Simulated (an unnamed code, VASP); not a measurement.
## AlN (V_N-V_Al): VASP beside the unnamed code

Wanted: the spread between two codes on one cell, functional and k mesh. Of the first pair: The cell is taken from a series of runs on this material, whose earlier steps may have relaxed, scaled, displaced or heated it; both programs get it as it stands.

Calculated with the unnamed code; plane waves, with VASP 6.6.1 beside it; PBEsol and r2SCAN.

## 1. The starting structure

The cell holds 52 atoms: 26 Al and 26 N. Cell: a = 9.269 Å, b = 9.269 Å, c = 9.269 Å, α = 60.0°, β = 60.0°, γ = 60.0°. It derives from AlN (AlN (F-43m)). Nearest the centre at fractional (0.375, 0.375, 0.542): Al16 at 2.34 Å, Al14 at 2.34 Å, Al22 at 2.34 Å, N40 at 2.53 Å, N32 at 2.55 Å, N38 at 2.58 Å, Al17 at 3.19 Å, Al23 at 3.20 Å. The cell carries charge −1.

Coordinates:

```xyz
52
Lattice="0.0000 6.5542 6.5542 6.5542 0.0000 6.5542 6.5542 6.5542 0.0000" Properties=species:S:1:pos:R:3 pbc="T T T"
Al    6.5560    6.5485    0.0087
Al    2.1894    2.1841    0.0076
Al   10.9273   10.9251   13.1054
Al    8.7320    6.5530    2.2018
Al    4.3711    8.7350    8.7412
Al    6.5630    4.3763    2.1911
Al   10.9138    6.5507    4.3723
Al    6.5504    2.1840    4.3724
Al    8.7202    4.3978    4.3747
Al    0.0223    2.1890    2.1840
Al    2.1883    4.3671    2.1844
Al    4.3745    6.5393    2.1779
Al    8.7174    8.7104    4.3935
Al    4.3965    4.3832    4.4079
Al   10.9113    8.7315    6.5624
Al    6.5178    4.3966    6.5345
Al    8.7092    6.5809    6.5187
Al    6.5574   10.9106    4.3743
Al    2.1915    6.5433    4.3747
Al    4.3885    8.7338    4.3933
Al    8.7380   10.9027    6.5682
Al    4.3999    6.5120    6.5452
Al    6.5870    8.7104    6.5287
Al   10.9190   10.9144    8.7463
Al    6.5535    6.5478    8.7366
Al    8.7386    8.7356    8.7315
N     1.1048    1.0979    1.0886
N     3.2846    3.2793    1.0942
N     5.4631    5.4560    1.0904
N     3.2900    1.0986    3.2746
N     5.4635    3.2843    3.2901
N     7.7464    5.3596    3.1689
N     5.4657    1.0898    5.4687
N     7.6362    3.2866    5.4681
N     9.8379    5.4586    5.4713
N     1.1063    3.2868    3.2745
N     3.2958    5.4571    3.2925
N     5.3442    7.7704    3.1486
N     3.2989    3.2917    5.4652
N     7.7389    7.7425    5.5514
N     5.4628    3.2867    7.6427
N     7.6402    5.4587    7.6410
N     9.8360    7.6326    7.6585
N     1.0991    5.4582    5.4702
N     3.2968    7.6285    5.4701
N     5.4647    9.8358    5.4747
N     3.2937    5.4558    7.6445
N     5.4643    7.6351    7.6442
N     7.6370    9.8273    7.6590
N     5.4668    5.4592    9.8404
N     7.6502    7.6401    9.8426
N     9.8352    9.8241    9.8467
```

## 2. The unnamed code: single point, PBEsol, pair 1

The unnamed code runs on its PAW soft_1 files.

With cell and atoms fixed, the geometry can't cause a difference; cores, projectors, grids and the points listed under the comparison can.

input.yaml reads:

```yaml
crystal:
  checkpoint: "../qm1_M1.relax.run"
  host: checkpoint
total_charge: -1
basis:
  ecutwfc: 420
  xc_grid: 2
hamiltonian:
  xc: pbesol
  pseudopotentials: { kind: paw, paw: { folder: soft_1 }, xc_functional: pbe }
kpoints:
  mp_grid: { grid: [2, 2, 2], shift: [0.5, 0.5, 0.5] }
magnetization:
  spin_polarized: true
  initial_magnetization: 1
  spin_locking: { lock_magnetization: hard }
scf:
  occupations: { method: fermi_dirac, width: 0.01 }
  max_iter: 80
output:
  forces: true
  eigenvalues: true
  charged_corrections:
    epsilon: 4.64
    static_epsilon: 8.51
    defect_position: [0.375, 0.375, 0.541667]
checkpoint:
  write: "../qm1_M1.pbesol.run"
  compress: false
  write_wavefunctions: false
  write_every: 100000
```

The run is started by

```
$ dft run input.yaml --threads 4 --pin off --max-ram 7536MiB --backend cpu --events-out ev --progress --plain --runs-dir out
```

Numbers of over 12 decimals in the logs are rounded to 6 here.

What it wrote:

```text
crystal.checkpoint: the structure is that of <dir>, a `relax` run, at its step 5: its result, under r2scan at a charge of -1 e; 52 atoms read, 2 with a starting moment; this deck's functional is pbesol; this run starts in the magnetic order that was found there; no density is read with it (checkpoint.read); crystal.structure_sha256 for this input is
Engine: dft, aarch64-unknown-linux-gnu
Pseudopotentials: kind: paw
Pseudopotential: Al, paw, valence charge 3, recommended cutoff 420 eV (normal), soft_1/Al.paw
Pseudopotential: N, paw, valence charge 5, recommended cutoff 420 eV (normal), soft_1/N.paw
Functional definition: PBEsol
  exchange = pbesol_x
  correlation = pbesol_c
Crystal: 52 atoms, lattice volume = 563.102 Å³
Basis set: ecut = 420 eV, 10969 PW (Γ), exchange–correlation on 128×128×128 points (8 copies of the dense FFT grid, shifted against one another)
Bands: 157, of which v1, the nominal top of the filled ones, is band 105 counted from 1 (104 counted from 0)
Symmetry: 1 space group operations
Space group: P1 (ITA 1), of the structure as read, at distance tolerance 8.3e-5 Å
Magnetic group: BNS 1.1 (UNI 1), of the structure as read, at distance tolerance 8.3e-5 Å
k-points: 4 of 8 (time reversal used)
Non-local potential: Al, projectors of the file, l = 0: 2, l = 1: 2, l = 2: 1
Non-local potential: N, projectors of the file, l = 0: 2, l = 1: 2, l = 2: 1
PAW form: soft (Blöchl's): semilocal exchange-correlation on the pseudo side does not see the compensation charge
PAW frozen core: Al, regenerated for the run's functional, and the local potential with it (the file was generated under x = pbe(κ = 0.804, μ = 0.219515), c = pbe(β = 0.066725))
PAW frozen core: N, regenerated for the run's functional, and the local potential with it (the file was generated under x = pbe(κ = 0.804, μ = 0.219515), c = pbe(β = 0.066725))
PAW one-centre angular grid: Al, 110 points (default); XC on 64 Gauss nodes
PAW one-centre angular grid: N, 110 points (default); XC on 64 Gauss nodes
Initial density: superposition of atomic densities (chi_scale 0.1, normalization cell, long waves kept (reshape's long-wave potential 0.13 eV rms))
Starting moments: Σ|m| = 1 μB on 2 of 52 sites
Initial wavefunctions: pseudopotential atomic-orbital guess
Functional: x = pbesol(κ = 0.804, μ = 0.123457), c = pbesol(β = 0.046)
SCF iter   1: F=—  HF=-23570.873513 eV  |F-HF|=—  |Δ(HF+E_count)|=         —  Δρ=6.35e-2 (↑6.08e-2 ↓6.35e-2)  dr2=1.11e2  dr2_m=2.58e-1  M=1.000 μB ∫|m|=1.174 μB  β_m=0.30  ethr=3.10e-3  ⟨swp⟩=5.5  Hψ=5217  notcnv=0  defer=206
preconditioner: auto → Resta (q_TF=auto, 2.313 Å⁻¹)  ε∞=3.7  [insulator: Δε(μ)=0.675 eV  Ē_g=13.896 eV  σ=0.010 eV  W_gap=1.00  n_scr=112 (ndim 8)  ℏωp=22.6 eV  f_vac=0.000  D(μ)=0.00/eV (n_scr^D=0)  ε∞_Penn≈3.7]
spin=Collinear: Resta preconditioning applied to the charge; magnetization (m = ρ↑ − ρ↓) channel mixes plain (no charge-response kernel on spin).
SCF iter   2: F=—  HF=-23545.734542 eV  |F-HF|=—  |Δ(HF+E_count)|=    2.51e1  Δρ=3.12e-2 (↑2.96e-2 ↓3.12e-2)  dr2=2.46e1  dr2_m=1.31e-1  M=1.000 μB ∫|m|=1.059 μB  β_m=0.41  ethr=3.10e-3  ⟨swp⟩=3.0  Hψ=2347  notcnv=0  defer=384
SCF iter   3: F=—  HF=-23539.373498 eV  |F-HF|=—  |Δ(HF+E_count)|=    6.36e0  Δρ=2.18e-2 (↑1.42e-2 ↓2.18e-2)  dr2=5.98e0  dr2_m=2.59e-1  M=1.000 μB ∫|m|=1.119 μB  β_m=0.45  ethr=3.10e-3  ⟨swp⟩=2.6  Hψ=1986  notcnv=0  defer=383
SCF iter   4: F=—  HF=-23538.711935 eV  |F-HF|=—  |Δ(HF+E_count)|=   6.62e-1  Δρ=1.40e-2 (↑9.01e-3 ↓1.40e-2)  dr2=2.73e0  dr2_m=1.01e-1  M=1.000 μB ∫|m|=1.086 μB  β_m=0.46  ethr=2.86e-3  ⟨swp⟩=2.4  Hψ=1846  notcnv=0  defer=380
SCF iter   5: F=—  HF=-23538.376128 eV  |F-HF|=—  |Δ(HF+E_count)|=   3.36e-1  Δρ=5.48e-3 (↑4.25e-3 ↓5.48e-3)  dr2=4.74e-1  dr2_m=1.14e-2  M=1.000 μB ∫|m|=1.069 μB  β_m=0.43  ethr=1.31e-3  ⟨swp⟩=2.0  Hψ=1749  notcnv=0  defer=380
SCF iter   6: F=—  HF=-23538.321464 eV  |F-HF|=—  |Δ(HF+E_count)|=   5.47e-2  Δρ=3.68e-3 (↑1.28e-3 ↓3.68e-3)  dr2=1.60e-1  dr2_m=1.31e-2  M=1.000 μB ∫|m|=1.077 μB  β_m=0.39  ethr=2.27e-4  ⟨swp⟩=2.0  Hψ=1598  notcnv=0  defer=380
SCF iter   7: F=—  HF=-23538.312981 eV  |F-HF|=—  |Δ(HF+E_count)|=   8.48e-3  Δρ=1.31e-3 (↑6.32e-4 ↓1.31e-3)  dr2=1.88e-2  dr2_m=1.70e-3  M=1.000 μB ∫|m|=1.075 μB  β_m=0.53  ethr=7.66e-5  ⟨swp⟩=2.0  Hψ=1038  notcnv=0  defer=380
SCF iter   8: F=—  HF=-23538.313628 eV  |F-HF|=—  |Δ(HF+E_count)|=   6.47e-4  Δρ=5.45e-4 (↑2.81e-4 ↓5.45e-4)  dr2=3.68e-3  dr2_m=3.28e-4  M=1.000 μB ∫|m|=1.080 μB  β_m=0.70  ethr=9.00e-6  ⟨swp⟩=2.2  Hψ=1496  notcnv=0  defer=380
SCF iter   9: F=—  HF=-23538.314043 eV  |F-HF|=—  |Δ(HF+E_count)|=   4.15e-4  Δρ=4.96e-4 (↑1.05e-4 ↓4.96e-4)  dr2=2.56e-3  dr2_m=3.24e-4  M=1.000 μB ∫|m|=1.083 μB  β_m=0.60  ethr=1.76e-6  ⟨swp⟩=2.5  Hψ=1541  notcnv=0  defer=380
[...]
atom  11  Al     0.03346926     0.19334085     0.11397972
  atom  12  N     -0.09159423     0.07636293     0.12902042
  atom  13  Al     0.06627322     0.00987216     0.03304331
  atom  14  N     -0.06688241    -0.02942873    -0.05344453
  atom  15  Al     0.08841687     0.03702775     0.06905388
  atom  16  N     -0.02362585     0.00698102     0.05186328
  atom  17  Al     0.06941261    -0.06962119    -0.20623635
  atom  18  N     -0.08077782     0.05509686     0.02573507
  atom  19  Al    -0.27892718    -0.16905184     0.16328307
  atom  20  N      0.04576841    -0.01803220     0.05227488
  atom  21  Al     0.05737007     0.00819615     0.04930194
  atom  22  N     -0.04643252    -0.09687095    -0.00684980
  atom  23  Al     0.28192621     0.27995641     0.24820422
  atom  24  N      0.08226364    -0.11502715     0.10354751
  atom  25  Al     0.22820796     0.25543587    -0.31827414
  atom  26  N     -0.11865117    -0.10761419    -0.04190781
  atom  27  Al     0.03254189     0.08191855     0.05095917
  atom  28  N     -0.17809190    -0.21766902    -0.16430490
  atom  29  Al     0.13562570     0.03785993     0.13410552
  atom  30  N      0.05778739     0.07433626    -0.18329239
  atom  31  Al    -0.10013787    -0.04255527    -0.01165381
  atom  32  N     -0.00665514     0.05070932    -0.10954373
  atom  33  Al     0.28402663    -0.29315497     0.23949132
  atom  34  N     -0.24257724    -0.02771784    -0.23685302
[...]
atom  45  Al    -0.35143835     0.25427442     0.17913038
  atom  46  N     -0.00665289    -0.15726762    -0.16280114
  atom  47  Al    -0.02562973    -0.07909549     0.10134351
  atom  48  N     -0.02095872    -0.00079540    -0.04451968
  atom  49  Al     0.03373161     0.01383107     0.10649448
  atom  50  N     -0.07167908    -0.04235412    -0.07975389
  atom  51  Al     0.18777108     0.09895580     0.21066548
  atom  52  N     -0.14559220     0.02991468     0.06837393
  max |Σ_I F_I| component: 1.88e-5 eV/Å
--- Charged-cell corrections in eV (Makov–Payne, q = -1.000 e, ε = 4.640 of the electrons, 8.510 with the ions) ---
  F (periodic)     = -23538.314226  (uncorrected; the corrections below are reported, never added to it)
  E_corr1          = +0.542727  (monopole, q²α_M/2εL)
  F Makov-Payne    = n/a  (the rows are of the electrons' constant alone; dft place-levels tells what screens the charge)
  no potential alignment in this run, which stands beside a crystal: run the host's input off dft write-host-input, and read the two finished runs by dft place-levels (neither reads a slab, a wire or a sheet, whose cell leaves a vacuum)
--- Band table (eV; the first three rows and the last of 8) ---
  k-point 0 ↑: bands = [... 101 lower, 6.2535, 6.9191, 7.1980, 7.3465, 10.3845, 10.7076, 10.8228, 11.0328, ... 48 higher]
  k-point 1 ↑: bands = [... 101 lower, 6.1949, 7.1415, 7.2460, 7.4515, 10.1146, 10.7156, 10.7406, 10.9595, ... 48 higher]
  k-point 2 ↑: bands = [... 101 lower, 6.2635, 6.6977, 7.2645, 7.4845, 10.0194, 10.5061, 10.7071, 11.0942, ... 48 higher]
  k-point 3 ↓: bands = [... 101 lower, 6.5866, 7.1789, 7.6669, 7.7250, 10.0287, 10.5210, 10.7279, 11.1012, ... 48 higher]
```

Run time: 99 s. Hardware: 4 threads of Arm Neoverse N1, shared host; peak memory 2.1 GiB.

## 3. VASP: single point, PBEsol, pair 1

The same cell, functional, mesh and smearing now go to VASP, with its own data sets.

Lines of VASP's logs that name or quote its potential files are left out.

INCAR reads:

```
SYSTEM = AlN
PREC = Accurate
ENCUT = 520
EDIFF = 1E-06
NELM = 200
ISMEAR = -1
SIGMA = 0.01
LREAL = Auto
ALGO = Normal
GGA = PS
NELECT = 209
NBANDS = 144
ISPIN = 2
MAGMOM = 0 -0 -0 -0 -0 0 0 -0 0 -0 -0 -0 0 0 -0 0 0 0 0 0 -0 0 0 -0 -0 -0 -0 -0 -0 -0 0 0.19 -0 0 0 0 0 0.28 0 0.09 0.02 0 0.03 0 0 0 0.01 0 0.02 -0 -0 0.05
LORBIT = 11
LWAVE = .FALSE.
LCHARG = .FALSE.
ISIF = 2
ISYM = 0
NUPDOWN = 1
LASPH = .TRUE.
GGA_COMPAT = .FALSE.
KPAR = 4
```

POSCAR reads:

```
AlN
1.0
    0.0000000000      6.5541898631      6.5541898631
    6.5541898631      0.0000000000      6.5541898631
    6.5541898631      6.5541898631      0.0000000000
Al N
26 26
Direct
    0.0000912663      0.0012416934      0.9990375223
    0.0001803188      0.0009815377      0.3330609635
    0.9996074078      0.9999329329      0.6672853659
    0.0017356731      0.3341981646      0.9980805398
    0.9997495445      0.3339285930      0.3329817884
    0.0003332083      0.3339736294      0.6673697341
    0.0006981862      0.6663986305      0.9987726647
    0.0004545326      0.6666545673      0.3327629834
    0.0039919255      0.6634695905      0.6670002024
    0.3318972354      0.0013220374      0.0020810467
    0.3328626133      0.0004234471      0.3334509438
    0.3312934562      0.0010013362      0.6664346881
    0.3346355506      0.3357006506      0.9943498249
    0.3352528600      0.3372837376      0.3335063196
    0.3343372695      0.6669136863      0.9978686371
    0.3366786191      0.6603179468      0.3341293767
    0.3349348773      0.6596571009      0.6691401506
    0.6657890541      0.0016096280      0.9988798494
    0.6657249053      0.0017480530      0.3326192992
    0.6666443556      0.0036566113      0.6659132565
    0.6662018240      0.3359296833      0.9972624829
    0.6604432054      0.3381888107      0.3331215966
    0.6600429679      0.3360617830      0.6689422968
    0.6668787811      0.6675788182      0.9983836873
    0.6660534767      0.6669298109      0.3329674788
    0.6658719406      0.6663278338      0.6669492717
    0.0825196380      0.0835772331      0.0849914756
    0.0830658049      0.0838784160      0.4172704151
    0.0826395289      0.0837206743      0.7498040285
    0.0826319803      0.4169924415      0.0849839212
    0.0847453914      0.4172341827      0.4163476424
    0.0596591697      0.4238307880      0.7580721234
    0.0833694929      0.7510169183      0.0829018149
    0.0853328845      0.7489624585      0.4161182308
    0.0833052978      0.7514737779      0.7495319565
    0.4161512364      0.0834587516      0.0853353598
    0.4160541975      0.0862937450      0.4165586748
    0.4252863521      0.0551033612      0.7602803871
    0.4163736583      0.4174760151      0.0858552388
    0.4237759456      0.4232190812      0.7575300167
    0.4170292140      0.7490551261      0.0844302827
    0.4164883726      0.7493251499      0.4163693081
    0.4161527466      0.7523322675      0.7483845637
    0.7498482489      0.0847687766      0.0829302043
    0.7477489774      0.0868527340      0.4161581970
    0.7511025755      0.0841902071      0.7495818189
    0.7481189461      0.4182370091      0.0842950801
    0.7487565850      0.4175504690      0.4161562902
    0.7513779353      0.4171895171      0.7480151792
    0.7501215606      0.7512696108      0.0828157849
    0.7500954842      0.7516296514      0.4155857658
    0.7503256774      0.7520251813      0.7485740196
```

KPOINTS reads:

```
Points of the shifted mesh
8
Reciprocal
 0.2500000000  0.2500000000  0.2500000000 1
 0.2500000000  0.2500000000  0.7500000000 1
 0.2500000000  0.7500000000  0.2500000000 1
 0.2500000000  0.7500000000  0.7500000000 1
 0.7500000000  0.2500000000  0.2500000000 1
 0.7500000000  0.2500000000  0.7500000000 1
 0.7500000000  0.7500000000  0.2500000000 1
 0.7500000000  0.7500000000  0.7500000000 1
```

PAW data sets: Al and N (PBE family, release 64).

The run is started by

```
$ mpirun -np 8 vasp_std
```

What it wrote:

```text
[banner, memory and clock lines left out]
running    8 mpi-ranks, on    1 nodes
[...]
|                                                                             |
|           W    W    AA    RRRRR   N    N  II  N    N   GGGG   !!!           |
|           W    W   A  A   R    R  NN   N  II  NN   N  G    G  !!!           |
|           W    W  A    A  R    R  N N  N  II  N N  N  G       !!!           |
|           W WW W  AAAAAA  RRRRR   N  N N  II  N  N N  G  GGG   !            |
|           WW  WW  A    A  R   R   N   NN  II  N   NN  G    G                |
|           W    W  A    A  R    R  N    N  II  N    N   GGGG   !!!           |
|                                                                             |
|     For optimal performance we recommend to set                             |
|       NCORE = 2 up to number-of-cores-per-socket                            |
|     NCORE specifies how many cores store one orbital (NPAR=cpu/NCORE).      |
|     This setting can greatly improve the performance of VASP for DFT.       |
[...]
DAV:   5    -0.452904706545E+03   -0.34141E-01   -0.34118E-01  5688   0.156E+00BRMIX: very serious problems
 the old and the new charge density differ
 old charge density:   208.00000 new  209.00000
BRMIX: very serious problems
 the old and the new charge density differ
 old charge density:   208.00000 new  209.00000
BRMIX: very serious problems
 the old and the new charge density differ
 old charge density:   208.00000 new  209.00000
BRMIX: very serious problems
 the old and the new charge density differ
 old charge density:   208.00000 new  209.00000
    0.431E+01
DAV:   6    -0.391903986802E+03    0.61001E+02   -0.24098E+02  5336   0.338E+01    0.163E+01
DAV:   7    -0.391825684567E+03    0.78302E-01   -0.92976E+00  5144   0.777E+00    0.108E+01
DAV:   8    -0.391384661101E+03    0.44102E+00   -0.16131E+00  5696   0.414E+00    0.638E+00
DAV:   9    -0.391288477902E+03    0.96183E-01   -0.60788E-01  5696   0.270E+00    0.177E+00
[...]
DAV:  17    -0.391277314784E+03    0.58934E-05   -0.10990E-04  5320   0.280E-02    0.344E-02
DAV:  18    -0.391277309425E+03    0.53593E-05   -0.16297E-05  5408   0.112E-02    0.192E-02
DAV:  19    -0.391277308664E+03    0.76089E-06   -0.68606E-06  5360   0.879E-03
   1 F= -.39127731E+03 E0= -.39127649E+03  d E =-.164194E-02  mag=     1.0000
```

Hardware: 8 MPI ranks of Intel Xeon Platinum 8488C (Sapphire Rapids), shared host.

OUTCAR, selected parts (step 3):

```text
 POSITION                                       TOTAL-FORCE (eV/Angst)
 -----------------------------------------------------------------------------------
      6.55602      6.54848      0.00874         0.046022      0.059938      0.097724
      2.18938      2.18413      0.00762         0.021246     -0.009657     -0.085802
     10.92727     10.92513     13.10537         0.066883      0.043010      0.050972
      8.73201      6.55299      2.20177        -0.027568     -0.089965     -0.006317
      4.37106      8.73497      8.74118        -0.003676      0.063575      0.016850
      6.56299      4.37625      2.19111         0.020082      0.188372      0.109638
     10.91385      6.55072      4.37228         0.069923      0.010322      0.034473
      6.55037      2.18397      4.37236         0.089273      0.036548      0.072166
      8.72015      4.39781      4.37467         0.072677     -0.078512     -0.199987
      0.02230      2.18896      2.18398        -0.272746     -0.162288      0.156366
      2.18828      4.36715      2.18442         0.060345      0.009082      0.050325
      4.37450      6.53930      2.17792         0.280632      0.270390      0.245765
      8.71740      8.71042      4.39351         0.245458      0.270339     -0.338812
      4.39649      4.38317      4.40793         0.040528      0.087288      0.055179
[...]
-----------------------------------------------------------------------------------
    total drift:                                0.022412      0.011560     -0.010152

  FREE ENERGIE OF THE ION-ELECTRON SYSTEM (eV)
  ---------------------------------------------------
  free  energy   TOTEN  =      -391.2773086641 eV

  energy  without entropy=     -391.2756667270  energy(sigma->0) =     -391.27648770

 magnetization (x)
# of ion       s       p       d       tot
------------------------------------------
    1       -0.000   0.000   0.000   0.000
    2       -0.000  -0.000   0.000  -0.000
    3       -0.000  -0.000   0.000  -0.000
    4       -0.001  -0.001   0.000  -0.002
    5       -0.000   0.000   0.000  -0.000
    6       -0.001  -0.001   0.000  -0.002
    7       -0.000   0.000   0.000   0.000
    8       -0.000  -0.000   0.000  -0.000
    9       -0.001  -0.000   0.000  -0.001
   10       -0.001  -0.002   0.000  -0.003
   11       -0.000   0.000   0.000  -0.000
   12       -0.001  -0.001   0.000  -0.003
   13       -0.000  -0.000   0.000  -0.001
[...]
--------------------------------------------------
tot          0.013   0.660   0.000   0.673
```

The run ends at a pressure of 3.86 GPa, with forces up to 0.50 eV/Å.

## 4. Side by side

Known differences besides the potentials themselves: VASP starts from the moments at which the unnamed code ended; the cutoff is 420 eV in the unnamed code and 520 eV in VASP (PREC = Accurate, projectors in real space); the unnamed code makes its cores anew for this functional, VASP keeps those of its PBE data sets; site moments are counted in spheres of each program's own size. Total energies have different zeros and are not compared.

Both answers:

```csv
quantity,unnamed code,VASP,difference
"total moment, fixed by the input (μB)",1.00,1.00,0.00
moment on N38 (μB),0.28,0.27,+0.01
moment on N32 (μB),0.19,0.18,0.00
moment on N40 (μB),0.09,0.10,0.00
```

Forces on 7 of the 52 atoms, those with the largest forces and the largest differences (eV/Å; atoms numbered as in POSCAR):

```csv
atom,"unnamed code x, y, z","VASP x, y, z"
Al10,"-0.279, -0.169, 0.163","-0.273, -0.162, 0.156"
Al12,"0.282, 0.280, 0.248","0.281, 0.270, 0.246"
Al13,"0.228, 0.255, -0.318","0.245, 0.270, -0.339"
Al17,"0.284, -0.293, 0.239","0.292, -0.308, 0.247"
Al20,"0.083, -0.091, -0.385","0.077, -0.087, -0.378"
Al23,"-0.351, 0.254, 0.179","-0.368, 0.265, 0.187"
N43,"-0.243, -0.028, -0.237","-0.248, -0.031, -0.240"
```

The forces differ by 5.6 meV/Å r.m.s., which is 4.6 % of the r.m.s. force of 0.121 eV/Å (both taken over all components). The cell carries a charge of -1 e against a uniform background, so its pressure also hangs on how the neutralising background is counted, and in a defect's cell a gap may be the spacing between its levels.

[end of part 1 of 3]

[Lines on the potential files, build, host, timing and source positions are cut from VASP's logs without a mark.]

[Logs are printed without paths, hosts, clocks, repeated set-up lines and the standing remarks that a program may print on its own settings, such as how far it seeks lower states.]

[Hosts, paths, dates, database ids (printed as entryN), source tags and the programs' standing remarks are cut or masked in the printed files.]

[VASP runs that did not converge can be left out without a line of their own.]
